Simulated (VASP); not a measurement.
Consider the following.

```xyz
71
Lattice="9.6498 0.0000 0.0000 0.0000 9.6498 0.0000 0.0000 0.0000 9.7143" Properties=species:S:1:pos:R:3 pbc="T T T"
Sn     0.0000     0.0000     0.0000
Sn     2.4125     2.4125     1.6191
Sn     0.0000     0.0000     3.2381
Sn     2.4125     2.4125     4.8572
Sn     0.0000     0.0000     6.4762
Sn     2.4125     2.4125     8.0953
Sn     0.0000     4.8249     0.0000
Sn     2.4125     7.2374     1.6191
Sn     0.0000     4.8249     3.2381
Sn     2.3980     7.1980     4.8452
Sn     0.0000     4.8249     6.4762
Sn     2.4125     7.2374     8.0953
Sn     4.8249     0.0000     0.0000
Sn     7.2374     2.4125     1.6191
Sn     4.8249     0.0000     3.2381
Sn     7.2374     2.4125     4.8572
Sn     4.8249     0.0000     6.4762
Sn     7.2374     2.4125     8.0953
Sn     4.8249     4.8249     0.0000
Sn     7.2374     7.2374     1.6191
Sn     4.8135     4.7862     3.2115
Sn     7.2374     7.2374     4.8572
Sn     4.7883     4.8367     6.4789
Sn     7.2374     7.2374     8.0953
O      1.4812     1.4812     0.0000
O      3.8937     0.9312     1.6191
O      0.9312     3.8937     1.6191
O      3.3437     3.3437     0.0000
O      1.4812     1.4812     3.2381
O      3.8937     0.9312     4.8572
O      0.9312     3.8937     4.8572
O      3.3007     3.3657     3.2404
O      1.4812     1.4812     6.4762
O      3.8937     0.9312     8.0953
O      0.9312     3.8937     8.0953
O      3.3464     3.3057     6.4382
O      1.4812     6.3062     0.0000
O      3.8474     5.7594     1.6388
O      0.9312     8.7186     1.6191
O      3.3437     8.1686     0.0000
O      1.5205     6.3420     3.2006
O      0.9312     8.7186     4.8572
O      3.3227     8.2037     3.1945
O      1.5094     6.3230     6.4828
O      3.8596     5.7134     8.0568
O      0.9312     8.7186     8.0953
O      3.3289     8.1285     6.5251
O      6.3062     1.4812     0.0000
O      8.7186     0.9312     1.6191
O      5.7561     3.8937     1.6191
O      8.1686     3.3437     0.0000
O      6.3062     1.4812     3.2381
O      8.7186     0.9312     4.8572
O      5.7674     3.8472     4.8174
O      8.1686     3.3437     3.2381
O      6.3062     1.4812     6.4762
O      8.7186     0.9312     8.0953
O      5.7561     3.8937     8.0953
O      8.1686     3.3437     6.4762
O      6.3062     6.3062     0.0000
O      8.7186     5.7561     1.6191
O      5.7561     8.7186     1.6191
O      8.1686     8.1686     0.0000
O      6.3373     6.2799     3.2503
O      8.7186     5.7561     4.8572
O      5.7561     8.7186     4.8572
O      8.1686     8.1686     3.2381
O      6.2840     6.3371     6.5128
O      8.7186     5.7561     8.0953
O      5.7561     8.7186     8.0953
O      8.1686     8.1686     6.4762
```

Level of theory: PBE GGA, VASP's PBE PAW potentials (set 64) (plane waves; VASP 6.6.1). Numerical set-up: PREC = Normal, LREAL = Auto, ISYM = 0, EDIFF = 1E-5, 400 eV cut-off, 1×1×1 Γ-centred mesh, Gaussian smearing of 0.050 eV, potentials Sn O. Starting moments (MAGMOM): 71*0.0282. The cell's moment is fixed (NUPDOWN = 2), which holds the neutral oxygen vacancy in a triplet. This is an excited state, not the closed-shell ground state, and the relaxed structure and energies belong to it.

The supercell is sampled at Γ alone, which is coarse: total energies, pressure and levels can be off, energies of defects by several tenths of an eV.

Task: The ions are relaxed. What does this cell relax into?

Result: 
```xyz
71
Lattice="9.6498 0.0000 0.0000 0.0000 9.6498 0.0000 0.0000 0.0000 9.7143" Properties=species:S:1:pos:R:3 pbc="T T T"
Sn     0.0196     9.6264     9.7120
Sn     2.4072     2.4107     1.6151
Sn     9.6164     0.0307     3.2195
Sn     2.3994     2.3972     4.8559
Sn     9.6164     0.0306     6.4902
Sn     2.4057     2.4108     8.0969
Sn     9.6448     4.8279     9.7131
Sn     2.4171     7.2304     1.6180
Sn     9.6458     4.8130     3.2408
Sn     2.3024     7.3443     4.8563
Sn     9.6453     4.8130     6.4702
Sn     2.4160     7.2295     8.0947
Sn     4.8182     0.0016     9.7128
Sn     7.2385     2.4080     1.6120
Sn     4.8344     0.0000     3.2408
Sn     7.2369     2.4094     4.8556
Sn     4.8327     0.0014     6.4702
Sn     7.2387     2.4083     8.0995
Sn     4.8294     4.8176     9.7136
Sn     7.2354     7.2398     1.6140
Sn     4.8455     4.8014     3.2021
Sn     7.2492     7.2471     4.8551
Sn     4.8460     4.8012     6.5105
Sn     7.2356     7.2401     8.0962
O      1.4763     1.4696     9.7131
O      3.8696     0.9169     1.6321
O      0.9383     3.8948     1.6211
O      3.3567     3.3372     9.7131
O      1.4726     1.4790     3.2324
O      3.8682     0.9150     4.8552
O      0.9272     3.8757     4.8550
O      3.3458     3.3564     3.2518
O      1.4718     1.4802     6.4785
O      3.8690     0.9180     8.0795
O      0.9365     3.8943     8.0910
O      3.3431     3.3592     6.4603
O      1.4798     6.2998     9.7138
O      3.8905     5.7530     1.6113
O      0.9431     8.7022     1.6438
O      3.3457     8.1684     9.7134
O      1.5371     6.2577     3.2724
O      0.8842     8.7614     4.8547
O      3.3893     8.1087     3.2727
O      1.5346     6.2595     6.4404
O      3.8942     5.7569     8.1004
O      0.9434     8.7028     8.0668
O      3.3866     8.1112     6.4396
O      6.2889     1.4807     9.7124
O      8.7106     0.9350     1.6004
O      5.7627     3.8845     1.6145
O      8.1655     3.3571     9.7134
O      6.2925     1.4909     3.2414
O      8.7010     0.9446     4.8547
O      5.7346     3.9141     4.8560
O      8.1540     3.3543     3.2410
O      6.2918     1.4921     6.4700
O      8.7109     0.9352     8.1095
O      5.7613     3.8834     8.0977
O      8.1558     3.3530     6.4697
O      6.3105     6.2884     9.7127
O      8.7273     5.7752     1.6316
O      5.7531     8.7097     1.6196
O      8.1763     8.1696     9.7124
O      6.2865     6.3043     3.2509
O      8.7308     5.7776     4.8549
O      5.7711     8.7192     4.8563
O      8.1668     8.1744     3.2319
O      6.2900     6.3016     6.4592
O      8.7274     5.7751     8.0801
O      5.7517     8.7092     8.0905
O      8.1669     8.1747     6.4787
``` The cell ends with 2.00 μB, on the first 30 sites 0.04 0.03 0.03 0.03 0.03 0.03 0.03 0.03 0.03 0.05 0.03 0.03 0.03 0.03 0.03 0.04 0.03 0.03 0.03 0.03 0.14 0.03 0.14 0.03 0.01 0.01 0.01 0.01 0.01 0.01 μB.

Task: How much energy does the relaxation gain?

Result: The energy (σ→0) changes by -9.9 meV/atom, in 23 ionic steps. Part of this comes from the start, where atoms around the vacancy are shifted slightly off their lattice sites.

The cell is a supercell with a defect, built from SnO2 (rutile): vac_O.
